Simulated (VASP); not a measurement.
**GaSb2: structure and properties in VASP**

Wanted: the relaxed cell of GaSb2 and its properties. The steps: rough relaxation of the start cell, full relaxation (BEEF-vdW), second relaxation, density, ELF and potential (BEEF-vdW), bands along the symmetry lines (BEEF-vdW), density of states (BEEF-vdW), field gradients at the nuclei (BEEF-vdW) and self-consistent run (BEEF-vdW), changed input. The cell is invented: other elements were put on sites of a known structure type. It may not be a known or stable phase. The atoms of the start are displaced at random from the sites of a P6/mmm cell.

Calculated with VASP 6.6.1; BEEF-vdW; plane waves and PAW (Ga_d, Sb); invented cell.

Report form: the programs' logs are mostly left out.

### 1. Starting point

Before any relaxation, the start is as follows. It takes space group Cm (No. 8, monoclinic). That holds within 0.01 Å; VASP, at its tighter tolerance, finds 1 operation. Conventional cell: a = 7.121 Å, b = 4.111 Å, c = 4.557 Å, α = 90.00°, β = 90.00°, γ = 90.00°. Nearest to Ga lie 12 Sb at 3.25 to 3.32 Å. Nearest to Sb lie 3 Sb at 2.37 to 2.38 Å and 6 Ga at 3.25 to 3.32 Å. Nearest to Sb lie 3 Sb at 2.37 to 2.38 Å and 6 Ga at 3.27 to 3.32 Å. Farther neighbours are not listed. That group holds within 0.01 Å; judged at 0.001 Å it is P1 (No. 1).

### 2. Rough relaxation of the start cell

The start is only an estimate, so a cheap relaxation brings it near a minimum before any careful run. BEEF-vdW is fitted to surface and molecular data. LUSE_VDW switches on a nonlocal correlation term for dispersion.

Contents of INCAR:

```
SYSTEM = GaSb2
PREC = Normal
ENCUT = 400
EDIFF = 1E-05
NELM = 60
ISMEAR = -1
SIGMA = 0.05
LREAL = .FALSE.
ALGO = Fast
GGA = BF
LUSE_VDW = .TRUE.
ZAB_VDW = -1.8867
LASPH = .TRUE.
NBANDS = 17
LORBIT = 11
LWAVE = .FALSE.
LCHARG = .FALSE.
IBRION = 2
NSW = 40
ISIF = 3
EDIFFG = -0.04
```

Contents of POSCAR:

```
GaSb2
1.0
    4.1113697900      0.0000000000      0.0000000000
   -2.0556849000      3.5605506800      0.0000000000
    0.0000000000      0.0000000000      4.5565498600
Ga Sb
1 2
Direct
    0.0009470000     -0.0026050000      0.0053390000
    0.3310750000      0.6652500000      0.4976210000
    0.6637510000      0.3336100000      0.5008040000
```

Contents of KPOINTS:

```
Automatic mesh
0
Gamma
5 5 4
0 0 0
```

PAW data sets: Ga_d and Sb (PBE family, release 64).

Command:

```console
> mpirun -np 1 vasp_std
```

Elapsed: 9 min, on 1 MPI rank of AMD EPYC 7R43, shared host; peak memory 0.24 GiB.

This run has no spin polarisation. Its electron count is odd, so without a moment it is a metal by construction. The k-mesh is coarse for a metal. This relaxation is a rough one on cheap settings, only to bring the start near its minimum. The PAW data sets were made with PBE, which is usual practice but a small mismatch for other functionals. After so large a change of volume the plane waves of the start cell no longer fit, so the final stress carries a basis-set error.

The steps of the relaxation:

```
step  energy less that of the first step (eV)  largest force (eV/Å)  pressure (GPa)  volume (Å³)
   1                                   0.0000                0.3740           49.29        66.70
   2                                  -3.1961                0.0825          -11.48       150.93
   3                                  -5.5537                0.0322           -1.96       106.66
   4                                  -5.5571                0.0376           -0.68       105.10
   5                                  -5.5869                0.0267           -0.68       103.16
   6                                  -5.6589                0.0172           -0.63        97.27
   7                                  -5.9081                0.0915            0.06        85.15
   8                                  -2.9664                0.4061           36.02        59.52
   9                                  -5.9826                0.1057            0.37        82.83
  10                                  -5.9706                0.1283            4.16        74.08
  11                                  -6.0394                0.0986            1.86        78.95
  12                                  -6.0418                0.1059            2.01        78.13
  13                                  -6.0588                0.0867            1.36        78.38
  14                                  -6.0596                0.0911            1.45        78.34
  15                                  -6.0685                0.0689            0.63        79.60
  16                                  -6.0710                0.0598            0.11        80.49
  17                                  -6.0711                0.0580           -0.12        80.74
  18                                  -6.0711                0.0618            0.11        80.66
  19                                  -6.0713                0.0494            0.03        80.66
  20                                  -6.0717                0.0229            0.02        80.67
```

```
     cell as run  before   after   change
           a (Å)   4.111   5.307  +29.1 %
           b (Å)   4.111   5.306  +29.1 %
           c (Å)   4.557   3.311  -27.3 %
           α (°)   90.00   89.87   -0.1 %
           β (°)   90.00   90.09   +0.1 %
           γ (°)  120.00  120.07   +0.1 %
volume (Å³/atom)   22.23   26.89  +20.9 %
```

Final coordinates:

```xyz
3
Lattice="5.3068 -0.0029 -0.0036 -2.6559 4.5933 0.0051 -0.0029 0.0033 3.3105" Properties=species:S:1:pos:R:3 pbc="T T T"
Ga    0.0126   -0.0112    0.0088
Sb   -0.0111    3.0555    1.6519
Sb    2.6340    1.5323    1.6638
```

Numbers from this step:

| Item | Value |
| --- | --- |
| electrons | 23 |
| bands | 17 |
| irreducible k-points | 51 |
| symmetry operations | 1 |
| free energy (TOTEN) | -3.170 eV |
| energy at zero smearing | -3.160 eV |
| Fermi energy | 6.398 eV |
| pressure | 0.02340 GPa |
| metallic | yes |
| SCF cycles over all ionic steps | 159 |

It ends with a largest force of 0.023 eV/Å and a pressure of 0.02 GPa.

### 3. Full relaxation (BEEF-vdW)

Properties are meant for the cell that this level of theory prefers, so cell and atoms are relaxed first (ISIF = 3) until forces and stress are small; EDIFFG sets the threshold.

Contents of INCAR:

```
SYSTEM = GaSb2
PREC = Accurate
ENCUT = 400
EDIFF = 1E-06
NELM = 100
ISMEAR = -1
SIGMA = 0.05
LREAL = .FALSE.
ALGO = Normal
GGA = BF
LUSE_VDW = .TRUE.
ZAB_VDW = -1.8867
LASPH = .TRUE.
NBANDS = 17
LORBIT = 11
LWAVE = .FALSE.
LCHARG = .FALSE.
IBRION = 2
NSW = 60
ISIF = 3
EDIFFG = -0.01
```

Contents of POSCAR:

```
GaSb2
1.0
    5.3067965970     -0.0029038403     -0.0035549286
   -2.6559207302      4.5933347736      0.0051000560
   -0.0028617070      0.0032775844      3.3104987109
Ga Sb
1 2
Direct
    0.0011512423      0.9975641072      0.0026713632
    0.3310168894      0.6650460277      0.4983198279
    0.6636048684      0.3336448652      0.5027728090
```

Contents of KPOINTS:

```
Automatic mesh
0
Gamma
5 5 7
0 0 0
```

Command:

```console
> mpirun -np 1 vasp_std
```

Elapsed: 15 min, on 1 MPI rank; peak memory 0.41 GiB.

The steps of the relaxation:

```
step  energy less that of the first step (eV)  largest force (eV/Å)  pressure (GPa)  volume (Å³)
   1                                   0.0000                0.0576            1.10        80.67
   2                                  -0.1232                0.0325           -0.42        82.74
   3                                  -0.1362                0.0307           -0.82        83.51
   4                                  -0.1362                0.0308           -0.80        83.46
   5                                  -0.1412                0.0277           -0.06        81.76
   6                                  -0.1412                0.0282           -0.10        81.87
   7                                  -0.1415                0.0244            0.06        81.60
   8                                  -0.1415                0.0257           -0.01        81.62
   9                                  -0.1415                0.0244            0.02        81.61
  10                                  -0.1416                0.0220           -0.03        81.63
  11                                  -0.1417                0.0140           -0.03        81.69
  12                                  -0.1418                0.0060           -0.08        81.80
  13                                  -0.1418                0.0058            0.01        81.77
```

```
     cell as run  before   after  change
           a (Å)   5.307   5.490  +3.5 %
           b (Å)   5.306   5.488  +3.4 %
           c (Å)   3.311   3.135  -5.3 %
           β (°)   90.09   90.10  +0.0 %
           γ (°)  120.07  120.03  -0.0 %
volume (Å³/atom)   26.89   27.26  +1.4 %
```

The atoms that moved most (Å, as changes of fractional coordinates times the final cell):

```
atom      dx      dy      dz  length
 Ga1  -0.015   0.005   0.001   0.016
 Sb3   0.012  -0.007  -0.003   0.015
```

The relaxed structure:

```xyz
3
Lattice="5.4902 -0.0009 -0.0040 -2.7458 4.7517 0.0052 -0.0033 0.0034 3.1347" Properties=species:S:1:pos:R:3 pbc="T T T"
Ga   -2.7483    4.7448    0.0146
Sb   -0.0075    3.1638    1.5659
Sb    2.7380    1.5795    1.5723
```

Numbers from this step:

| Property | Result |
| --- | --- |
| irreducible k-points | 88 |
| free energy (TOTEN) | -3.331 eV |
| energy at zero smearing | -3.323 eV |
| Fermi energy | 6.303 eV |
| pressure | 0.009236 GPa |
| SCF cycles over all ionic steps | 75 |

It ends with a largest force of 0.006 eV/Å and a pressure of 0.01 GPa.

### 4. Second relaxation

The basis stayed that of the start cell while the cell moved. A rerun from the cell reached resets it; the error of the finite cutoff stays.

INCAR is that of step 3.

Contents of POSCAR:

```
GaSb2
1.0
    4.7544320500     -2.7432402800      0.0000000000
    4.7544320500      2.7432402800      0.0000000000
   -0.0075596800      0.0000000000      3.1347265700
Ga Sb
1 2
Direct
    0.9988288120      0.9988288120      0.0030234800
    0.3318201460      0.3318201460      0.4988508710
    0.6651687300      0.6651687300      0.5018896490
```

KPOINTS is that of step 3.

The cell reached was symmetrised within 0.01 Å before this step, which raises the operations from 1 to 2, which the run then keeps.

Command:

```console
> mpirun -np 1 vasp_std
```

Elapsed: 2 min, on 1 MPI rank; peak memory 0.35 GiB.

The run keeps the 2 symmetry operations of its start, so it cannot find a distortion of lower symmetry.

Relaxation path:

```
step  energy less that of the first step (eV)  largest force (eV/Å)  pressure (GPa)  volume (Å³)
   1                                   0.0000                0.0053           -0.08        81.77
   2                                   0.0000                0.0041            0.02        81.62
```

```
     cell as run  before  after  change
           a (Å)   5.489  5.487  -0.0 %
           b (Å)   5.489  5.487  -0.0 %
           c (Å)   3.135  3.131  -0.1 %
volume (Å³/atom)   27.26  27.21  -0.2 %
```

Final coordinates:

```cif
data_structure
_symmetry_space_group_name_H-M 'P 1'
_symmetry_Int_Tables_number 1
_cell_length_a 5.4869
_cell_length_b 5.4869
_cell_length_c 3.1311
_cell_angle_alpha 90.122
_cell_angle_beta 90.122
_cell_angle_gamma 59.977
_cell_volume 81.62
loop_
_atom_site_label
_atom_site_type_symbol
_atom_site_fract_x
_atom_site_fract_y
_atom_site_fract_z
_atom_site_occupancy
Ga1 Ga 0.99880 0.99880 0.00302 1
Sb2 Sb 0.33184 0.33184 0.49890 1
Sb3 Sb 0.66517 0.66517 0.50185 1
```

Numbers from this step:

```yaml
irreducible_k_points: 54
symmetry_operations: 2
free_energy_toten: -3.333 eV
energy_at_zero_smearing: -3.325 eV
fermi_energy: 6.324 eV
pressure: 0.01670 GPa
scf_cycles_over_all_ionic_steps: 16
```

It ends with a largest force of 0.004 eV/Å and a pressure of 0.02 GPa.

### 5. Density, ELF and potential (BEEF-vdW)

A single point on the relaxed cell gives a clean self-consistent state, with density, ELF and potential written out.

INCAR, as its differences from that of step 4:

```diff
@@ -16,6 +16,5 @@
 LWAVE = .FALSE.
-LCHARG = .FALSE.
-IBRION = 2
-NSW = 60
-ISIF = 3
-EDIFFG = -0.01
+LCHARG = .TRUE.
+ISIF = 2
+LELF = .TRUE.
+LVHAR = .TRUE.
```

Contents of POSCAR:

```
GaSb2
1.0
    4.7523460363     -2.7425001202     -0.0001277877
    4.7523460363      2.7425001202     -0.0001277877
   -0.0076406175      0.0000000000      3.1310997771
Ga Sb
1 2
Direct
    0.9988045654      0.9988045654      0.0030211245
    0.3318426705      0.3318426705      0.4988964466
    0.6651704521      0.6651704521      0.5018464289
```

KPOINTS is that of step 4.

Command:

```console
> mpirun -np 1 vasp_std
```

Elapsed: 78 s, on 1 MPI rank; peak memory 0.34 GiB.

Numbers from this step:

```
SCF cycles : 11
pressure   : -0.008621 GPa
```

Valence electrons inside each PAW sphere by angular momentum. Sphere charges, by row:

```
atom  s (e)  p (e)  d (e)  tot (e)
 Ga1  1.167  0.354  9.936    11.46
 Sb2  1.241  1.087  0.035    2.363
 Sb3  1.241  1.087  0.035    2.363
```

Electrostatic potential energy in the ab plane of the cell as run, not the conventional one, at fractional z = 0.499, with atoms of Sb within 0.2 Å of it. With pseudopotentials it is smooth inside the atoms' cores, unlike the true potential.

Ten even steps from '_' (-91 eV) to '@' (3 eV), each cell a mean:
```
@@@@@@@@@@@@@@@@@@@@@@@@@@@@@@
@@@@@@@@@@@@@@%%%%%%@@@@@@@@@@
@@@@@@@@@@@@@@##====**%%@@@@@@
@@@@@@@@@@@@@@**..__..==%%@@@@
@@@@@@@@@@@@@@##::____..**@@@@
@@@@@@@@@@@@@@%%++..____==%%@@
@@@@%%%%%%@@@@@@%%++::..==%%@@
@@@@**====**%%@@@@%%##**##%%@@
@@@@**::__..==%%@@@@@@@@@@@@@@
@@@@##::____..**@@@@@@@@@@@@@@
@@@@%%++..____==%%@@@@@@@@@@@@
@@@@@@%%++::::==%%@@@@@@@@@@@@
@@@@@@@@%%##****%%@@@@@@@@@@@@
@@@@@@@@@@@@@@@@@@@@@@@@@@@@@@
@@@@@@@@@@@@@@@@@@@@@@@@@@@@@@
```
Columns run along a (5.5 Å; values clipped at the 3rd and 97th percentile), rows up along b (5.5 Å). Atoms in or near the plane, at fractional coordinates: Sb at (0.33, 0.33), Sb at (0.67, 0.67).

ELF in the ab plane of the cell as run, not the conventional one, at fractional z = 0.499, with atoms of Sb within 0.2 Å of it. It is the smooth field of the valence electrons, not physical close to the nuclei.

Ten even steps from '_' (0.16) to '@' (0.84), each cell a mean:
```
....______::++####**--..____..
....______--##@@@@@@##==..____
__________==%%@@@@@@@@%%++..__
__________--%%@@@@%%@@@@%%==..
....::....::**@@@@%%##@@@@##--
--++****++==++%%@@@@%%%%@@@@**
++##%%@@@@##****@@@@@@@@@@@@##
**%%@@@@@@@@%%****%%@@@@@@@@##
++%%@@@@%%@@@@%%**++**%%%%##++
--##@@@@%%##@@@@##==::--==--::
..==%%@@@@%%%%@@@@++..________
__..++%%@@@@@@@@@@**..________
____..++%%@@@@@@%%**::________
..____..==##%%%%##++..____....
....____..--++**++--..____....
```
Columns run along a (5.5 Å), rows up along b (5.5 Å). Atoms in or near the plane, at fractional coordinates: Sb at (0.33, 0.33), Sb at (0.67, 0.67).

Valence density in the ab plane of the cell as run, not the conventional one, at fractional z = 0.499, with atoms of Sb within 0.2 Å of it. It is the smooth field of the valence electrons, not physical close to the nuclei.

Ten even steps from '_' (-0.22 e/Å³) to '@' (0.37 e/Å³), each cell a mean:
```
++++++++++++**######**++++++++
++++++++++++##%%@@@@##**++++++
++++++==++++##@@@@@@@@%%**++++
++++++++++++##@@##==**@@%%**++
++++++++++++##@@##..__**@@##**
**************%%@@++..==@@@@##
####%%@@%%######@@@@####@@@@##
##%%@@@@@@@@@@####%%@@@@@@%%##
##%%@@##==**@@@@##**########**
**##@@##..__**@@##**++++++++++
++**%%@@++..==@@%%**++++++++++
==++**%%@@####@@@@**++++==++++
++++++**%%@@@@@@%%**++++++++++
++++++++**##%%%%##**++++++++++
++++++==++**######**++++++++++
```
Columns run along a (5.5 Å), rows up along b (5.5 Å). Atoms in or near the plane, at fractional coordinates: Sb at (0.33, 0.33), Sb at (0.67, 0.67).

In this run the pressure is -0.01 GPa, small enough to go on.

### 6. Bands along the symmetry lines (BEEF-vdW)

Levels along the symmetry lines show where the bands peak and cross; KPOINTS_OPT computes them in the converged potential.

INCAR, as its differences from that of step 5:

```diff
@@ -13,8 +13,5 @@
 LASPH = .TRUE.
-NBANDS = 17
+NBANDS = 24
 LORBIT = 11
 LWAVE = .FALSE.
-LCHARG = .TRUE.
-ISIF = 2
-LELF = .TRUE.
-LVHAR = .TRUE.
+LCHARG = .FALSE.
```

POSCAR is that of step 5.

KPOINTS is that of step 5.

Contents of KPOINTS_OPT:

```
Line mode
16
Line-mode
Reciprocal
  0.00000000   0.00000000   0.00000000 GAMMA
  0.49853769   0.49853769  -0.60948257 Y

  0.49853769   0.49853769  -0.60948257 Y
 -0.00174763  -0.00174763  -0.71734159 F

 -0.00174763  -0.00174763  -0.71734159 F
  0.50000000   0.50000000  -0.50000000 L

  0.50000000   0.50000000  -0.50000000 L
  0.66736669   0.33263331  -0.50000000 I

  0.33263331  -0.33263331   0.50000000 I1
  0.00000000   0.00000000   0.50000000 Z

  0.00000000   0.00000000   0.50000000 Z
  0.99882300   0.99882300   0.49837644 H

  0.99882300   0.99882300   0.49837644 H
  1.00174763   1.00174763  -0.28265841 F1

  0.00117700  -0.99882300  -0.49837644 H1
  0.50146231  -0.49853769  -0.39051743 Y1

  0.50146231  -0.49853769  -0.39051743 Y1
  0.50000000  -0.50000000   0.00000000 X

  0.50000000  -0.50000000   0.00000000 X
  0.00000000   0.00000000   0.00000000 GAMMA

  0.00000000   0.00000000   0.00000000 GAMMA
  0.50000000   0.00000000  -0.50000000 N

  0.50000000   0.00000000   0.00000000 M
  0.00000000   0.00000000   0.00000000 GAMMA
```

Command:

```console
> mpirun -np 1 vasp_std
```

Elapsed: 3.7 min, on 1 MPI rank; peak memory 0.35 GiB.

Spin-orbit coupling is off here; with elements this heavy it splits and shifts levels by tenths of an eV or more. The path was typed for another setting of this lattice: F, F1, H, H1, X, Y and Y1 lie outside the first zone, so these labels don't mark the standard points and true extrema may be missed.

This step gave:

```
bands    : 24
pressure : 0.002816 GPa
```

Electronic bands along the path, in eV, zero at the Fermi level; # counts the bands kept:

```
          point     #4     #5     #6     #7     #8    #9   #10   #11
              Γ  -3.61  -3.61  -2.14  -2.14   3.24  6.21  6.21  6.38
0.47 of the way  -3.18  -2.51  -1.63   0.23   0.31  1.15  2.30  4.18
              Y  -3.66  -2.77  -2.74  -0.88   1.78  2.13  2.25  3.35
0.47 of the way  -3.18  -2.86  -1.37  -0.81   0.98  1.02  2.14  3.39
              F  -2.62  -2.62  -2.14  -0.89  -0.89  0.86  3.19  4.94
0.47 of the way  -3.24  -2.45  -1.74  -1.09   0.46  1.06  2.05  2.94
              L  -4.47  -2.66  -2.28  -2.28   1.14  2.39  2.90  3.75
0.47 of the way  -4.37  -3.23  -3.09  -0.88   1.73  2.01  2.14  3.80
              I  -4.10  -3.95  -3.61   1.00   1.02  1.14  2.94  2.96
     jump to I1  -4.10  -3.95  -3.61   1.00   1.02  1.14  2.94  2.96
0.53 of the way  -2.86  -2.64  -2.52  -0.79  -0.40  1.79  2.42  2.71
              Z  -2.21  -1.71  -1.60  -1.60  -0.11  1.32  1.32  1.98
0.47 of the way  -4.31  -2.66  -2.27  -2.27   1.14  2.21  3.06  3.71
              H  -2.21  -1.71  -1.60  -1.60  -0.11  1.32  1.32  1.98
0.47 of the way  -3.37  -3.37  -1.85  -1.85   0.91  4.31  6.12  6.12
             F1  -2.62  -2.62  -2.14  -0.89  -0.89  0.86  3.19  4.94
     jump to H1  -2.21  -1.71  -1.60  -1.60  -0.11  1.32  1.32  1.98
0.47 of the way  -2.84  -2.44  -2.08  -1.36   0.02  1.42  2.37  2.44
             Y1  -3.66  -2.77  -2.74  -0.88   1.78  2.13  2.25  3.35
0.47 of the way  -4.10  -0.33  -0.05   0.86   1.25  2.17  2.81  3.67
              X  -4.73  -0.46   0.21   1.57   2.54  3.32  4.26  5.02
0.47 of the way  -2.77  -2.55  -0.22   2.27   3.17  4.18  4.30  5.05
              Γ  -3.61  -3.61  -2.14  -2.14   3.24  6.21  6.21  6.38
0.53 of the way  -3.40  -2.20  -1.40   0.47   0.47  1.45  2.52  4.26
              N  -4.47  -2.67  -2.29  -2.28   1.13  2.39  2.91  3.75
      jump to M  -4.73  -0.46   0.21   1.57   2.54  3.33  4.26  5.02
```

Of the projections kept (Ga, Sb), the largest for each band there; the rest of the weight can lie on other orbitals:

```
point       #4       #5       #6       #7       #8       #9      #10      #11
    Γ  Sb 0.98  Sb 0.98  Sb 0.55  Sb 0.55  Sb 0.89  Sb 0.56  Sb 0.56  Sb 1.00
    Y  Sb 0.93  Sb 0.92  Sb 0.88  Sb 0.51  Ga 0.71  Sb 0.55  Sb 0.87  Sb 0.99
    F  Sb 0.99  Sb 0.99  Sb 0.75  Sb 0.56  Sb 0.56  Sb 1.00  Ga 0.83  Ga 0.52
    L  Ga 0.76  Ga 0.50  Sb 0.57  Sb 0.97  Ga 0.81  Sb 0.62  Sb 0.99  Sb 1.00
    I  Sb 0.93  Ga 0.99  Sb 0.69  Sb 0.98  Sb 0.97  Ga 0.55  Ga 0.74  Ga 0.74
   I1  Sb 0.93  Ga 0.99  Sb 0.69  Sb 0.98  Sb 0.97  Ga 0.55  Ga 0.74  Ga 0.74
```

There is no gap at this level.

(Part 1 of 2 ends here.)

[Lines on the potential files, build, host, timing and source positions are cut from VASP's logs without a mark.]

[Logs are printed without paths, hosts, clocks, repeated set-up lines and the standing remarks that a program may print on its own settings, such as how far it seeks lower states.]

[Hosts, paths, dates, database ids (printed as entryN), source tags and the programs' standing remarks are cut or masked in the printed files.]

[A measured line is paired with the nearest computed mode of its activity, which favours agreement.]

[In band tables of VASP the shares of atoms and orbitals are scaled to a sum of 1 inside the atoms' spheres.]
